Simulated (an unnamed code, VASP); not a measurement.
# Mo2CO2 in two plane-wave programs, part 2 of 2

Aim: how closely do two programs agree when they are given the same cell, functional and k mesh? Of the first pair: The structure shown is the start of the unnamed-code relaxation below; VASP solves that cell, so the two are compared at the walk's first step.

VASP 6.6.1 and the unnamed code.

So far: Starting point; the unnamed code: relaxation, LDA.

## 3. VASP: single point, LDA, start cell, pair 1

Level of this step: LDA, no spin polarisation; plane waves and PAW (C, Mo_sv, O) (VASP).

The same cell, functional (in two slightly different forms), mesh and smearing now go to VASP, with its own data sets.

Lines of VASP's logs that name or quote its potential files are left out.

Input file INCAR:

```
SYSTEM = Mo2CO2
PREC = Accurate
ENCUT = 520
EDIFF = 1E-06
NELM = 120
ISMEAR = 1
SIGMA = 0.15
LREAL = .FALSE.
ALGO = Normal
GGA = PW92
NBANDS = 54
LASPH = .TRUE.
LORBIT = 11
LWAVE = .FALSE.
LCHARG = .FALSE.
ISIF = 2
LDIPOL = .TRUE.
IDIPOL = 3
DIPOL = 0.5 0.5 0.307
LVHAR = .TRUE.
GGA_COMPAT = .FALSE.
NELMDL = -8
KPAR = 2
```

Input file POSCAR:

```
Mo2CO2
1.0
    3.0473600000      0.0000000000      0.0000000000
    0.0000000000      5.2781830000      0.0000000000
    0.0000000000      0.0000000000     32.6000000000
C Mo O
2 4 4
Direct
    0.9737477686      0.0000000000      0.3067484663
    0.5262522314      0.5000000000      0.3067484663
    0.0245442776      0.3333333176      0.3407459817
    0.4754557224      0.8333333176      0.3407459817
    0.4754557224      0.1666666825      0.2727509510
    0.0245442776      0.6666666824      0.2727509510
    0.5108211698      0.1666666825      0.3742147854
    0.9891788302      0.6666666824      0.3742147854
    0.9891788302      0.3333333176      0.2392821473
    0.5108211698      0.8333333176      0.2392821473
```

Input file KPOINTS:

```
Automatic mesh
0
Gamma
12 8 1
0 0 0
```

The projector-augmented-wave data sets are C, Mo_sv and O (LDA family, release 64).

The run is started by

```sh
$ mpirun -np 2 vasp_std
```

Numbers of over 12 decimals in the logs are rounded to 6 here.

Log:

```text
[banner, memory and clock lines left out]
running    2 mpi-ranks, on    1 nodes
 distrk:  each k-point on    1 cores,    2 groups
 distr:  one band on    1 cores,    1 groups

 POSCAR found type information on POSCAR C MoO
 POSCAR found :  3 types and      10 ions
|                                                                             |
|               ----> ADVICE to this user running VASP <----                  |
|                                                                             |
|     You enforced a specific xc type in the INCAR file but a different       |
|     [... a line on the potential file left out ...]
|     I HOPE YOU KNOW WHAT YOU ARE DOING!                                     |
|                                                                             |

 LDA part: xc-table for (Slater(with rela. corr.)+PW92), standard interpolation
 POSCAR, INCAR and KPOINTS ok, starting setup
 FFT: planning ... GRIDC
 FFT: planning ... GRID_SOFT
 FFT: planning ... GRID
 WAVECAR not read
 entering main loop
       N       E                     dE             d eps       ncg     rms          rms(c)
DAV:   1     0.848945571237E+03    0.84895E+03   -0.48616E+04  5020   0.134E+03
DAV:   2    -0.393268498250E+02   -0.88827E+03   -0.87358E+03  4838   0.369E+02
DAV:   3    -0.117941280919E+03   -0.78614E+02   -0.76970E+02  4322   0.103E+02
DAV:   4    -0.121042069315E+03   -0.31008E+01   -0.30729E+01  4714   0.198E+01
DAV:   5    -0.121121359331E+03   -0.79290E-01   -0.79076E-01  4508   0.298E+00
DAV:   6    -0.121124365273E+03   -0.30059E-02   -0.30048E-02  4760   0.557E-01
DAV:   7    -0.121124455444E+03   -0.90171E-04   -0.90155E-04  4434   0.910E-02
DAV:   8    -0.121124459794E+03   -0.43493E-05   -0.43493E-05  4096   0.189E-02    0.762E+01
DAV:   9    -0.103197332689E+03    0.17927E+02   -0.13343E+02  4168   0.532E+01    0.151E+01
DAV:  10    -0.102439978467E+03    0.75735E+00   -0.28092E+01  4242   0.266E+01    0.173E+01
DAV:  11    -0.101205903154E+03    0.12341E+01   -0.48949E+00  4318   0.130E+01    0.343E+00
DAV:  12    -0.101242944109E+03   -0.37041E-01   -0.63838E-01  4168   0.324E+00    0.107E+00
DAV:  13    -0.101224543351E+03    0.18401E-01   -0.63326E-02  4618   0.120E+00    0.366E-01
DAV:  14    -0.101225264017E+03   -0.72067E-03   -0.21091E-02  4484   0.620E-01    0.212E-01
[...]
DAV:  20    -0.101226047222E+03   -0.10125E-03   -0.82947E-06  3684   0.110E-02    0.285E-03
DAV:  21    -0.101226125219E+03   -0.77997E-04   -0.23725E-06  2772   0.742E-03    0.506E-03
DAV:  22    -0.101226166814E+03   -0.41595E-04   -0.19999E-06  2854   0.608E-03    0.166E-03
DAV:  23    -0.101226184218E+03   -0.17404E-04   -0.47486E-07  2304   0.208E-03    0.143E-03
DAV:  24    -0.101226193438E+03   -0.92203E-05   -0.32880E-07  2286   0.222E-03    0.410E-04
DAV:  25    -0.101226196009E+03   -0.25709E-05   -0.71153E-08  2058   0.959E-04    0.240E-04
DAV:  26    -0.101226198404E+03   -0.23945E-05   -0.12184E-07  2156   0.847E-04    0.291E-04
DAV:  27    -0.101226198743E+03   -0.33982E-06   -0.27800E-08  1998   0.463E-04
   1 F= -.10122620E+03 E0= -.10122557E+03  d E =-.189713E-02
```

OUTCAR, selected parts (step 3):

```text
ion  position               nearest neighbor table
   1  0.974  0.000  0.307-   5 2.08   4 2.08   5 2.08   4 2.08   6 2.09   3 2.09
   2  0.526  0.500  0.307-   6 2.08   3 2.08   6 2.08   3 2.08   5 2.09   4 2.09
   3  0.025  0.333  0.341-   7 2.04   8 2.07   2 2.08   2 2.08   1 2.09   7 2.10   5 2.75   6 2.83
                             5 2.91   4 2.98   4 2.98   4 3.12   4 3.12
   4  0.475  0.833  0.341-   8 2.04   7 2.07   1 2.08   1 2.08   2 2.09   8 2.10   6 2.75   5 2.83
                             6 2.91   3 2.98   3 2.98   3 3.12   3 3.12
   5  0.475  0.167  0.273-   9 2.04  10 2.07   1 2.08   1 2.08   2 2.09   9 2.10   3 2.75   4 2.83
                             3 2.91   6 2.98   6 2.98   6 3.12   6 3.12
   6  0.025  0.667  0.273-  10 2.04   9 2.07   2 2.08   2 2.08   1 2.09  10 2.10   4 2.75   3 2.83
                             4 2.91   5 2.98   5 2.98   5 3.12   5 3.12
   7  0.511  0.167  0.374-   3 2.04   4 2.07   3 2.10
   8  0.989  0.667  0.374-   4 2.04   3 2.07   4 2.10
   9  0.989  0.333  0.239-   5 2.04   6 2.07   5 2.10
  10  0.511  0.833  0.239-   6 2.04   5 2.07   6 2.10

  LATTYP: Found a simple orthorhombic cell.
 ALAT       =     3.0473600000
 B/A-ratio  =     1.7320510212
 C/A-ratio  =    10.6977843117

 Subroutine GETGRP returns: Found  4 space group operations
 (whereof  1 operations were pure point group operations)

The static configuration has the point symmetry C_1 .
 The point group associated with its full space group is C_2h.

 Found     35 irreducible k-points:

   k-points           NKPTS =     35   k-points in BZ     NKDIM =     35   number of bands    NBANDS=     54

   dimension x,y,z NGX =    24 NGY =   40 NGZ =  250
   dimension x,y,z NGXF=    48 NGYF=   80 NGZF=  500

   ENCUT  =  520.0 eV  38.22 Ry    6.18 a.u.   5.67  9.81 60.61*2*pi/ulx,y,z

   NELECT =      88.0000    total number of electrons

 k-points in reciprocal lattice and weights: Automatic mesh
   0.00000000  0.00000000  0.00000000       0.010
   0.08333333  0.00000000  0.00000000       0.021
   0.16666667  0.00000000  0.00000000       0.021
   0.25000000  0.00000000  0.00000000       0.021
   0.33333333  0.00000000  0.00000000       0.021
   0.41666667  0.00000000  0.00000000       0.021
   0.50000000  0.00000000  0.00000000       0.010
   0.00000000  0.12500000  0.00000000       0.021
   0.08333333  0.12500000  0.00000000       0.042
[...]
0.41666667  0.50000000  0.00000000       0.021
   0.50000000  0.50000000  0.00000000       0.010

 dipolmoment           0.000000      0.000000      0.000003 electrons x Angstroem

 average (electrostatic) potential at core
       1 -62.8257       2 -62.8257       3 -86.3617       4 -86.3617       5 -86.3617
       6 -86.3617       7 -80.2031       8 -80.2031       9 -80.2031      10 -80.2031

 E-fermi :  -3.2117

 k-point     1 :       0.0000    0.0000    0.0000
  band No.  band energies     occupation
    ...
     40      -5.6363      2.00000
     41      -5.6329      2.00000
     42      -5.6119      2.00000
     43      -5.5002      2.00000
     44      -4.0158      2.00000
     45      -3.0393     -0.06898
     46      -2.9661     -0.04268
     47      -2.8706     -0.00598
     48      -2.7512     -0.00013
     49      -2.0855     -0.00000
    ...

 k-point     2 :       0.0833    0.0000    0.0000
  band No.  band energies     occupation
    ...
     40      -5.6812      2.00000
     41      -5.2441      2.00000
     42      -5.1142      2.00000
     43      -5.0086      2.00000
     44      -3.9507      2.00000
     45      -3.1155      0.12437
     46      -2.9692     -0.04458
     47      -2.8471     -0.00314
     48      -2.6472     -0.00000
     49      -2.0079     -0.00000
    ...

 k-point     3 :       0.1667    0.0000    0.0000
  band No.  band energies     occupation
    ...
     41      -5.0607      2.00000
     42      -4.7715      2.00000
     43      -4.5808      2.00000
     44      -3.5596      2.00500
     45      -3.2501      1.41723
     46      -3.1440      0.31511
     47      -2.6090     -0.00000
     48      -2.5016     -0.00000
     49      -1.8047     -0.00000
     50      -1.7907     -0.00000
    ...

  Total        1.9510527     -0.1667427      0.4366983      0.0000000     -0.6915111      0.0000000
  in kB        5.9614756     -0.5094853      1.3343392      0.0000000     -2.1129243      0.0000000
  external PRESSURE =       2.2621098 kB  Pullay stress =       0.0000000 kB

  energy-cutoff  :      520.00
  volume of cell :      524.36
      direct lattice vectors                 reciprocal lattice vectors
     3.047360000  0.000000000  0.000000000     0.328152893  0.000000000  0.000000000
     0.000000000  5.278183000  0.000000000     0.000000000  0.189459138  0.000000000
     0.000000000  0.000000000 32.600000000     0.000000000  0.000000000  0.030674847

 POSITION                                       TOTAL-FORCE (eV/Angst)
 -----------------------------------------------------------------------------------
      2.96736      0.00000     10.00000         0.067077     -0.000000      0.000000
      1.60368      2.63909     10.00000        -0.067077     -0.000000      0.000000
      0.07480      1.75939     11.10832         0.127386      0.043296      0.164977
      1.44888      4.39849     11.10832        -0.127386      0.043296      0.164977
      1.44888      0.87970      8.89168        -0.127386     -0.043296     -0.164977
      0.07480      3.51879      8.89168         0.127386     -0.043296     -0.164977
      1.55666      0.87970     12.19940         0.041632     -0.100188     -0.018334
      3.01438      3.51879     12.19940        -0.041632     -0.100188     -0.018334
      3.01438      1.75939      7.80060        -0.041632      0.100188      0.018334
      1.55666      4.39849      7.80060         0.041632      0.100188      0.018334
 -----------------------------------------------------------------------------------
    total drift:                               -0.000000     -0.000032      0.000137

  FREE ENERGIE OF THE ION-ELECTRON SYSTEM (eV)
  ---------------------------------------------------
  free  energy   TOTEN  =      -101.2261987434 eV

  energy  without entropy=     -101.2243016181  energy(sigma->0) =     -101.22556637

 vacuum level on the upper side and lower side of the slab         3.261         3.261

 total charge
# of ion       s       p       d       tot
------------------------------------------
    1        0.893   1.655   0.000   2.547
    2        0.893   1.655   0.000   2.547
    3        2.317   6.290   3.940  12.547
    4        2.317   6.290   3.940  12.547
    5        2.317   6.290   3.940  12.547
    6        2.317   6.290   3.940  12.547
    7        1.564   3.405   0.000   4.968
    8        1.564   3.405   0.000   4.968
    9        1.564   3.405   0.000   4.968
   10        1.564   3.405   0.000   4.968
--------------------------------------------------
tot         17.309  42.088  15.759  75.156

[... 3 further parts left out ...]
```

This run has no spin polarisation, so a moment on Mo, if there is one, isn't seen.

## 4. Differences

Known differences besides the potentials themselves: the unnamed code cuts the interaction across the vacuum, VASP repeats the sheet with a dipole correction (LDIPOL); the cutoff is 420 eV in the unnamed code and 520 eV in VASP; VASP's log shows a relativistic correction to its local exchange, the unnamed code's none. Total energies have different zeros and are not compared.

Forces (eV/Å; atoms numbered as in POSCAR):

```
atom         unnamed x, y, z            VASP x, y, z
  C1     0.073, 0.000, 0.000     0.067, 0.000, 0.000
  C2    -0.073, 0.000, 0.000    -0.067, 0.000, 0.000
 Mo3     0.143, 0.043, 0.118     0.127, 0.043, 0.165
 Mo4    -0.143, 0.043, 0.118    -0.127, 0.043, 0.165
 Mo5  -0.143, -0.043, -0.118  -0.127, -0.043, -0.165
 Mo6   0.143, -0.043, -0.118   0.127, -0.043, -0.165
  O7   0.032, -0.100, -0.066   0.042, -0.100, -0.018
  O8  -0.032, -0.100, -0.066  -0.042, -0.100, -0.018
  O9    -0.032, 0.100, 0.066    -0.042, 0.100, 0.018
 O10     0.032, 0.100, 0.066     0.042, 0.100, 0.018
```

The forces differ by 26 meV/Å r.m.s., which is 28.6 % of the r.m.s. force of 0.089 eV/Å (both taken over all components). Where the cell holds vacuum, a pressure given here is an average over it and none of the material.

## 5. The unnamed code: relaxation, LDA

This run makes the geometry at which the two programs are then compared.

The structure compared here is the end of the unnamed-code relaxation.

This is the run of step 2 again, met here at its other cell.

## 6. VASP: single point, LDA, relaxed cell, pair 2

The same cell, functional (in two slightly different forms), mesh and smearing now go to VASP, with its own data sets.

INCAR is that of step 3.

Input file POSCAR:

```
Mo2CO2
1.0
    3.1458698424      0.0000000000      0.0000000000
    0.0000000000      5.1106420281      0.0000000000
    0.0000000000      0.0000000000     32.6000000000
C Mo O
2 4 4
Direct
    0.9581910900      1.0000000000      0.3067484663
    0.5418089100      0.5000000000      0.3067484663
    0.0463202032      0.3396269126      0.3413363200
    0.4536797968      0.8396269126      0.3413363200
    0.4536797968      0.1603730874      0.2721606125
    0.0463202032      0.6603730874      0.2721606125
    0.5264491628      0.1713468230      0.3740904140
    0.9735508372      0.6713468230      0.3740904140
    0.9735508372      0.3286531770      0.2394065186
    0.5264491628      0.8286531770      0.2394065186
```

KPOINTS is that of step 3.

The run is started by

```sh
$ mpirun -np 2 vasp_std
```

Log:

```text
[banner, memory and clock lines left out]
running    2 mpi-ranks, on    1 nodes
[...]
[... a notice as in an earlier step ...]

 LDA part: xc-table for (Slater(with rela. corr.)+PW92), standard interpolation
 POSCAR, INCAR and KPOINTS ok, starting setup
[...]
entering main loop
       N       E                     dE             d eps       ncg     rms          rms(c)
DAV:   1     0.861652416839E+03    0.86165E+03   -0.48610E+04  4988   0.134E+03
DAV:   2    -0.373488637426E+02   -0.89900E+03   -0.88447E+03  4848   0.370E+02
DAV:   3    -0.117718269435E+03   -0.80369E+02   -0.78891E+02  4344   0.104E+02
DAV:   4    -0.120812505805E+03   -0.30942E+01   -0.30702E+01  4790   0.199E+01
[...]
DAV:  25    -0.101301460381E+03   -0.51596E-05   -0.20527E-07  2356   0.117E-03    0.294E-04
DAV:  26    -0.101301462062E+03   -0.16809E-05   -0.66865E-08  2100   0.654E-04    0.264E-04
DAV:  27    -0.101301462801E+03   -0.73821E-06   -0.34836E-08  2028   0.502E-04
   1 F= -.10130146E+03 E0= -.10130218E+03  d E =0.215008E-02
```

From OUTCAR (step 6):

```text
  Total        0.7417627      0.8559966      0.4886258      0.0000000      0.0566011      0.0000000
  in kB        2.2674712      2.6166691      1.4936650      0.0000000      0.1730221      0.0000000
  external PRESSURE =       2.1259351 kB  Pullay stress =       0.0000000 kB

 POSITION                                       TOTAL-FORCE (eV/Angst)
 -----------------------------------------------------------------------------------
      3.01434      0.00000     10.00000        -0.013686      0.000000      0.000000
      1.70446      2.55532     10.00000         0.013686      0.000000      0.000000
      0.14572      1.73571     11.12756        -0.025767     -0.013038      0.037080
      1.42722      4.29103     11.12756         0.025767     -0.013038      0.037080
      1.42722      0.81961      8.87244         0.025767      0.013038     -0.037080
      0.14572      3.37493      8.87244        -0.025767      0.013038     -0.037080
      1.65614      0.87569     12.19535         0.017775      0.013849      0.051810
      3.06266      3.43101     12.19535        -0.017775      0.013849      0.051810
      3.06266      1.67963      7.80465        -0.017775     -0.013849     -0.051810
      1.65614      4.23495      7.80465         0.017775     -0.013849     -0.051810
 -----------------------------------------------------------------------------------
    total drift:                                0.000000      0.000011      0.000214

  FREE ENERGIE OF THE ION-ELECTRON SYSTEM (eV)
  ---------------------------------------------------
  free  energy   TOTEN  =      -101.3014628005 eV

  energy  without entropy=     -101.3036128839  energy(sigma->0) =     -101.30217949

[... 1 part as in an earlier step ...]

[... 2 further parts left out ...]
[key lines of the parts left out:]
E-fermi :  -3.2000
```

The run ends at a pressure of 0.21 GPa, with forces up to 0.056 eV/Å.

## 7. Comparison

Forces (eV/Å; atoms numbered as in POSCAR):

```
atom       unnamed x, y, z            VASP x, y, z
  C1   0.000, 0.000, 0.000    -0.014, 0.000, 0.000
  C2   0.000, 0.000, 0.000     0.014, 0.000, 0.000
 Mo3  0.000, 0.000, -0.001   -0.026, -0.013, 0.037
 Mo4  0.000, 0.000, -0.001    0.026, -0.013, 0.037
 Mo5   0.000, 0.000, 0.001    0.026, 0.013, -0.037
 Mo6   0.000, 0.000, 0.001   -0.026, 0.013, -0.037
  O7   0.000, 0.000, 0.000     0.018, 0.014, 0.052
  O8   0.000, 0.000, 0.000    -0.018, 0.014, 0.052
  O9   0.000, 0.000, 0.000  -0.018, -0.014, -0.052
 O10   0.000, 0.000, 0.000   0.018, -0.014, -0.052
```

The forces differ by 27 meV/Å r.m.s., where the r.m.s. force is 0.000 eV/Å in the unnamed code and 0.027 eV/Å in VASP: the atoms lie near their places of rest in the unnamed code, so a percentage would say little (all taken over all components). Where the cell holds vacuum, a pressure given here is an average over it and none of the material.

## 8. Outcome

```yaml
r_m_s_force_difference_single_point_lda_start_cell_pair_1: 26 meV/Å
r_m_s_force_difference_single_point_lda_relaxed_cell_pair_2: 27 meV/Å
```

What this shows: The r.m.s. force difference is 27 meV/Å (single point, LDA, relaxed cell, pair 2), beyond the 12 meV/Å picked in this series as the mark of a large difference. What causes the difference of the single point, LDA, start cell, pair 1 pair stays open here. What causes the difference of the single point, LDA, relaxed cell, pair 2 pair stays open here. Such differences can come from data sets, numerical settings and the points named under the comparisons, not from the functional's error against experiment.

[Lines on the potential files, build, host, timing and source positions are cut from VASP's logs without a mark.]

[Logs are printed without paths, hosts, clocks, repeated set-up lines and the standing remarks that a program may print on its own settings, such as how far it seeks lower states.]

[Hosts, paths, dates, database ids (printed as entryN), source tags and the programs' standing remarks are cut or masked in the printed files.]

[VASP runs that did not converge can be left out without a line of their own.]
